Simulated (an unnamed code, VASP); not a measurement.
**Cross-check of P (blue phosphorene monolayer) between VASP and the unnamed code**

One calculation is typed for both programs; each brings its own data sets. How far apart do they land? Of the first pair: The structure shown is the start of the unnamed-code relaxation below; VASP solves that cell, so the two are compared at the walk's first step.

Main program and level: unnamed code; plane waves, with VASP 6.6.1 beside it; PBE with D4.

### Step 1. The starting structure

The cell holds 2 atoms: 2 P. Cell: a = 3.280 Å, b = 3.280 Å, c = 26.280 Å, α = 90.0°, β = 90.0°, γ = 120.0°. Vacuum lies along c. The height across the vacuum is the one that the program set for its solve, not the one typed.

### Step 2. The unnamed code: relaxation, PBE with D4

The unnamed code runs on its default PAW (the set named soft_2) files.

The two programs are compared at the cell with which this relaxation starts, whose forces are those of its first step.

File input.yaml:

```yaml
crystal:
  lattice:
    - [3.28, 0.0, 0.0]
    - [-1.64, 2.8405633244, 0.0]
    - [0.0, 0.0, 19.24]
  atoms:
    - { symbol: P, position: [0.6666666667, 0.3333333333, 0.4677754678] }
    - { symbol: P, position: [0.3333333333, 0.6666666667, 0.5322245322] }
  periodic: [true, true, false]
kpoints:
  mp_grid: { grid: [12, 12, 1] }
hamiltonian:
  xc: pbe
  dispersion: d4
scf:
  occupations: { method: fermi_dirac, width: 0.05 }
  convergence: { dr2_threshold: 1.0e-09 }
relax:
  f_tol: 0.004
  max_steps: 90
  cell: {}
output:
  write_potential: true
  write_density: true
  volumetric_format: npy
```

Command:

```sh
> dft run input.yaml --threads 2 --pin off --max-ram 3072MiB --backend cpu --events-out ev --progress --plain --runs-dir out
```

Numbers of over 12 decimals in the logs are rounded to 6 here.

The program printed:

```text
Warning: crystal.periodic: the lattice vector that does not repeat stood 0.000° off the slab's normal, 19.240 Å along it as the deck builds it. The run solves the slab on a vector along the normal, 26.280 Å long, with every atom where it was (on the deck's vector they left 18.00 Å outside them, and the widest stretch free of ions among them is 1.24 Å). A fractional position that the run reports is one of the run's ce [...]
Warning: relax.cell: scf.convergence.dr2_threshold = 1e-9 eV is looser than the 1.5830599919e-10 eV advised for a relaxation that steers and ends on the stress (1e-10 eV for each atom of the cell: 2, times the square of relax.cell.stress_2d_tol = 0.05 N/m over 11.2 Å (the atoms' height at the walk's start and 5 Å past either face), 4.448e-2 GPa, over a crystal's default 0.05). What an SCF threshold leaves in a stress goes as its square root, and in the free energy as the threshold itself, and one threshold admits the most on a small cell: [figures from the program's tests cut] Set scf.convergence.dr2_threshold to 1.5830599919e-10 eV or tighter. [rest of the remark cut]
crystal.periodic: the lattice vector that does not repeat stood 0.000° off the slab's normal, 19.240 Å along it as the deck builds it. The run solves the slab on a vector along the normal, 26.280 Å long, with every atom where it was (on the deck's vector they left 18.00 Å outside them, and the widest stretch free of ions among them is 1.24 Å). A fractional position that the run reports is one of the run's cell, which [...]
Engine: dft, x86_64-unknown-linux-gnu
Pseudopotentials: kind: paw
Pseudopotential: P, paw, valence charge 5, recommended cutoff 420 eV (normal), P.paw
Functional definition: PBE
  parameter kappa = 0.804
  parameter beta = 0.066725
  exchange = pbe_x(kappa = kappa, mu = beta*pi^2/3)
  correlation = pbe_c(beta = beta)
Crystal: 2 atoms, lattice volume = 244.852 Å³
Basis set: ecut = 420 eV, 4875 PW (Γ), exchange–correlation on 48×48×360 points (8 copies of the dense FFT grid, shifted against one another)
Bands: 9, of which v1, the nominal top of the filled ones, is band 5 counted from 1 (4 counted from 0)
Symmetry: 12 space group operations
Space group: P-3m1 (ITA 164), of the structure as read, at distance tolerance 6.3e-5 Å
k-points: 19 of 144
Non-local potential: P, projectors of the file, l = 0: 2, l = 1: 2, l = 2: 2
PAW form: soft (Blöchl's): semilocal exchange-correlation on the pseudo side does not see the compensation charge
[...]
Initial density: handed on by an earlier stage of this run
Initial wavefunctions: those handed on with the density
iter 1 solved again at ethr=1.66e-5 eV; its pass at ethr=3.10e-3 eV (dr2=1.66e-3 eV) is discarded
SCF iter   1: F=—  HF=-1511.808093 eV  |F-HF|=—  |Δ(HF+E_count)|=         —  Δρ=5.24e-4  dr2=1.58e-3  ethr=1.66e-5  ⟨swp⟩=2.8  Hψ=2029  notcnv=0
preconditioner: auto → none  [insulator: Δε(μ)=1.960 eV  Ē_g=10.057 eV  σ=0.050 eV  W_gap=1.00  n_scr=12 (ndim 8)  ℏωp=7.6 eV  f_vac=0.769  D(μ)=0.00/eV (n_scr^D=0)  ε∞_Penn≈1.6]
SCF iter   2: F=—  HF=-1511.807475 eV  |F-HF|=—  |Δ(HF+E_count)|=   6.18e-4  Δρ=1.39e-4  dr2=2.96e-5  ethr=1.58e-5  ⟨swp⟩=2.0  Hψ=237  notcnv=0
SCF iter   3: F=—  HF=-1511.807468 eV  |F-HF|=—  |Δ(HF+E_count)|=   6.86e-6  Δρ=6.31e-5  dr2=5.32e-6  ethr=2.96e-7  ⟨swp⟩=2.8  Hψ=321  notcnv=0
SCF iter   4: F=—  HF=-1511.807469 eV  |F-HF|=—  |Δ(HF+E_count)|=   5.94e-7  Δρ=7.09e-6  dr2=9.22e-8  ethr=5.32e-8  ⟨swp⟩=2.6  Hψ=275  notcnv=0
SCF iter   5: F=—  HF=-1511.807456 eV  |F-HF|=—  |Δ(HF+E_count)|=   1.30e-5  Δρ=1.19e-6  dr2=5.57e-9  ethr=9.22e-10  ⟨swp⟩=3.5  Hψ=347  notcnv=0
SCF iter   6: F=-1511.807456 eV  HF=-1511.807456 eV  |F-HF|=1.86e-11  |Δ(HF+E_count)|=   2.16e-9  Δρ=1.05e-7  dr2=1.65e-11  ethr=1.00e-11  ⟨swp⟩=11.9  Hψ=1213  notcnv=0
SCF 2 converged in 6 iterations: F = -1511.807456 eV  dr2 = 1.65e-11
relax step   2: F+E_penalty+E_count = -1511.80745562 eV  Δ(F+E_penalty+E_count) = -3.268e-3 eV  max|allowed force component| = 1.804e-1 eV/Å  Δτ_max = 0.0077 Å  P = -0.263 N/m  Ω = 241.190 Å³  energy of the carried Pulay correction = +7.712e-5 eV  fix = [c, alpha, beta]  reactions: c -0.000 N/m  (6 SCF iters, accepted)
[...]
relax step   3: F+E_penalty+E_count = -1511.80577991 eV  Δ(F+E_penalty+E_count) = +1.676e-3 eV  max|allowed force component| = 2.739e-1 eV/Å  Δτ_max = 0.0116 Å  P = +0.506 N/m  Ω = 238.652 Å³  energy of the carried Pulay correction = +1.312e-4 eV  fix = [c, alpha, beta]  (6 SCF iters, rejected (line search))
[...]
relax step   4: F+E_penalty+E_count = -1511.80860605 eV  Δ(F+E_penalty+E_count) = -1.150e-3 eV  max|allowed force component| = 2.720e-3 eV/Å  Δτ_max = 0.0048 Å  P = -0.009 N/m  Ω = 240.409 Å³  energy of the carried Pulay correction = +9.372e-5 eV  fix = [c, alpha, beta]  reactions: c -0.000 N/m  (5 SCF iters, accepted)
[...]
relax step   5: F+E_penalty+E_count = -1511.80852659 eV  Δ(F+E_penalty+E_count) = +7.947e-5 eV  max|allowed force component| = 2.662e-3 eV/Å  Δτ_max = 0.0000 Å  P = -0.012 N/m  Ω = 240.409 Å³  fix = [c, alpha, beta]  reactions: c -0.000 N/m  stress off target by 1.19e-2 N/m on what of the cell is left free  SCF on the basis re-selected at this cell (its energy is not comparable with the rows above)  (3 SCF iters)
basis re-selected at this cell: Δ(F+E_penalty+E_count) = +7.947e-5 eV, ΔP = -0.003 N/m vs the last step (what re-selecting the basis moved, of the pressure what is left beyond the Pulay correction that the steps carried, after the strain that the cell walked since its last selection, with what the two solves' SCF thresholds leave and, on support functions, any second-order correction that the steps lacked; it is no m [...]
SCF converged after 3 iterations
Free energy (F): -1511.808527 eV
Harris-Foulkes:  -1511.808527 eV  (|F-HF|=2.81e-10)
Internal energy: -1511.808527 eV  (E = F + TS)
E sigma→0 (E₀):  -1511.808527 eV
Fermi energy:    -5.182501 eV
--- Per-component energies (eV) ---
  E_band       = -113.908753
  E_kinetic    = 139.250170
  E_local      = -5641.831256  (includes V_loc(G=0)·N_el)
  E_nonlocal   = 68.031072
  E_hartree    = 2727.998096
  E_xc         = -122.072587
  E_vxc        = -120.268762  (∫ρ·V_xc dr)
  E_paw        = -1138.689746  (= ΣΔE_a)
  E_vpaw       = -15.086675  (= ΣTr[D̂ρ^β])
  E_aug_tail   = 0.000007  (compensation charges beyond the density's cutoff)
  E_ewald      = 2455.995242
  E_disp       = -0.489524  (pairwise vdW)
  E_smearing   = -0.000000  (= −TS)
  E_closure    = 0.000000  (closes the sum)
  Σ components = -1511.808527   (vs F -1511.808527, Δ=0.00e0)
--- Forces (eV/Å), atoms counted from 1 ---
  atom   1  P      0.00000000     0.00000000     0.00266209
  atom   2  P     -0.00000000    -0.00000000    -0.00266209
  max |Σ_I F_I| component: 3.70e-17 eV/Å
--- 2D stress c σ (N/m, compression-positive) ---
       -0.011920      -0.000000      -0.000000
       -0.000000      -0.011920       0.000000
       -0.000000       0.000000      -0.000000
  P = ½ c Tr σ = -0.0119 N/m
--- Band table (eV; the first three rows and the last of 19) ---
  k-point 0: bands = ["-20.4166", "-12.6453", "-6.6497", "-6.1889", "-6.1889", "-2.1574", "-2.1574", "-2.1413", "-0.8390"]
  k-point 1: bands = ["-20.3023", "-12.5646", "-7.0919", "-6.5800", "-6.4470", "-2.4651", "-1.8300 (-1.8300°)", "-1.3002", "-0.6847"]
  k-point 2: bands = ["-19.9617", "-12.3640", "-8.7284", "-7.0010", "-6.4001", "-3.1571", "-1.1788 (-1.1788°)", "-0.4503", "-0.2361"]
  k-point 18: bands = ["-15.8236", "-15.8236", "-11.5897", "-7.9048", "-7.9048", "-4.0444", "-0.6105", "-0.6105", "2.1671"]
  ° read free of the cell's end (the report's vacuum.weakly_bound_levels)
--- Relaxed structure (4 steps of the walk, 3 accepted, 1 SCFs on fresh bases) ---
  F+E_penalty+E_count = -1511.80852659 eV   max|allowed force component| = 2.662e-3 eV/Å   (the final SCF, on the basis selected at the relaxed cell)
  cell:  # Å, volume = 240.4089 Å³
    - [3.250104, 0.0, 0]
    - [-1.625052, 2.814673, 0]
    - [0, 0, 26.279999998112]
  atoms:
    - { symbol: P, position: [0.666667, 0.333333, 0.342356] }
    - { symbol: P, position: [0.333333, 0.666667, 0.389760] }
```

Elapsed: 17 s, on 2 threads of AMD EPYC 7R43 (Zen 3), shared host.

### Step 3. VASP: single point, PBE with D4, start cell, pair 1

The same cell, functional, mesh and smearing now go to VASP, with its own data sets.

Lines of VASP's logs that name or quote its potential files are left out.

File INCAR:

```
SYSTEM = P
PREC = Accurate
ENCUT = 400
EDIFF = 1E-06
NELM = 120
ISMEAR = -1
SIGMA = 0.05
LREAL = .FALSE.
ALGO = Normal
GGA = PE
IVDW = 13
NBANDS = 11
LORBIT = 11
LWAVE = .FALSE.
LCHARG = .FALSE.
ISIF = 2
LDIPOL = .TRUE.
IDIPOL = 3
DIPOL = 0.5 0.5 0.366
LVHAR = .TRUE.
LASPH = .TRUE.
GGA_COMPAT = .FALSE.
EFERMI = MIDGAP
NELMDL = -8
```

File POSCAR:

```
P
1.0
    3.2800000000      0.0000000000      0.0000000000
   -1.6400000000      2.8405630000      0.0000000000
    0.0000000000      0.0000000000     26.2800000000
P
2
Direct
    0.6666666080      0.3333332160      0.3424657534
    0.3333333920      0.6666667840      0.3896499239
```

File KPOINTS:

```
Automatic mesh
0
Gamma
12 12 1
0 0 0
```

Potentials, in the order of the species: P (PBE family, release 64).

Command:

```sh
> mpirun -np 1 vasp_std
```

The program printed:

```text
[banner, memory and clock lines left out]
running    1 mpi-ranks, on    1 nodes
 distrk:  each k-point on    1 cores,    1 groups
 distr:  one band on    1 cores,    1 groups

 POSCAR found type information on POSCAR P
 POSCAR found :  1 types and       2 ions
 LDA part: xc-table for (Slater+PW92), standard interpolation
 POSCAR, INCAR and KPOINTS ok, starting setup
 FFT: planning ... GRIDC
 FFT: planning ... GRID_SOFT
 FFT: planning ... GRID
 WAVECAR not read
 entering main loop
       N       E                     dE             d eps       ncg     rms          rms(c)
DAV:   1     0.570208055668E+02    0.57021E+02   -0.26900E+03   418   0.484E+02
DAV:   2    -0.594371982731E+01   -0.62965E+02   -0.54802E+02   703   0.951E+01
DAV:   3    -0.107710316583E+02   -0.48273E+01   -0.48182E+01   604   0.359E+01
DAV:   4    -0.108277871383E+02   -0.56755E-01   -0.56718E-01   644   0.462E+00
DAV:   5    -0.108282491724E+02   -0.46203E-03   -0.46200E-03   614   0.410E-01
DAV:   6    -0.108282562631E+02   -0.70908E-05   -0.70904E-05   658   0.457E-02
DAV:   7    -0.108282563433E+02   -0.80201E-07   -0.80002E-07   635   0.427E-03
DAV:   8    -0.108282563450E+02   -0.16365E-08   -0.21312E-08   626   0.529E-04    0.693E+00
DAV:   9    -0.107615104246E+02    0.66746E-01   -0.45076E-02   545   0.106E+00    0.408E+00
DAV:  10    -0.107325603694E+02    0.28950E-01   -0.82074E-02   579   0.147E+00    0.221E-01
DAV:  11    -0.107327702851E+02   -0.20992E-03   -0.41977E-03   494   0.437E-01    0.876E-02
DAV:  12    -0.107327855033E+02   -0.15218E-04   -0.18645E-04   636   0.881E-02    0.592E-02
DAV:  13    -0.107328041464E+02   -0.18643E-04   -0.11301E-04   517   0.535E-02    0.159E-02
DAV:  14    -0.107328145364E+02   -0.10390E-04   -0.70067E-06   654   0.169E-02    0.129E-02
DAV:  15    -0.107328879778E+02   -0.73441E-04   -0.29151E-05   495   0.190E-02    0.257E-02
DAV:  16    -0.107328971495E+02   -0.91717E-05   -0.18511E-06   653   0.643E-03    0.135E-02
DAV:  17    -0.107329304539E+02   -0.33304E-04   -0.34422E-06   547   0.676E-03    0.350E-03
DAV:  18    -0.107329377219E+02   -0.72681E-05   -0.36006E-07   608   0.209E-03    0.469E-03
DAV:  19    -0.107329519124E+02   -0.14190E-04   -0.31248E-07   552   0.190E-03    0.448E-03
DAV:  20    -0.107329556936E+02   -0.37813E-05   -0.11166E-07   567   0.911E-04    0.246E-03
DAV:  21    -0.107329590116E+02   -0.33179E-05   -0.81008E-08   504   0.108E-03    0.112E-03
DAV:  22    -0.107329599335E+02   -0.92193E-06   -0.12652E-08   436   0.466E-04
   1 F= -.11213686E+02 E0= -.11213686E+02  d E =-.108810E-08
```

(Continued in part 2 of 2.)

[Lines on the potential files, build, host, timing and source positions are cut from VASP's logs without a mark.]

[Logs are printed without paths, hosts, clocks, repeated set-up lines and the standing remarks that a program may print on its own settings, such as how far it seeks lower states.]

[Hosts, paths, dates, database ids (printed as entryN), source tags and the programs' standing remarks are cut or masked in the printed files.]

[VASP runs that did not converge can be left out without a line of their own.]
